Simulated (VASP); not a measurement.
```
CELL_PARAMETERS angstrom
      2.84551     0.00000     0.00000
      0.00000     2.84551     0.00000
      0.00000     0.00000     2.84551
ATOMIC_POSITIONS crystal
  Al 0.95548 0.00390 0.00070
  Fe 0.54452 0.49610 0.49930
```

All values below come from PBE GGA, VASP's PBE PAW potentials (set 64) (plane waves; VASP). Run with 300 eV cut-off, 7×7×7 Γ-centred mesh, Gaussian smearing of 0.050 eV, potentials Al Fe.

At this cut-off the stress carries a Pulay error, which pulls relaxed volumes low. The run has a spin-polarised start.

### Question
Which forces act on the atoms, in eV/Å?

### Answer

```tsv
atom	Fx	Fy	Fz
Al1	2.181	-0.232	-0.041
Fe2	-2.181	0.232	0.041
```

### Question
Give the stress tensor in GPa (positive for a compressed cell).

### Answer

```
 6.09  -0.98  -0.17
-0.98  12.65   0.02
-0.17   0.02  12.71
```
The pressure is its mean diagonal, 10.48 GPa.

The structure comes from a computed database's AlFe entry; how it stands against other phases isn't given here. The cell was not relaxed at this level, atoms are displaced from their ideal sites.
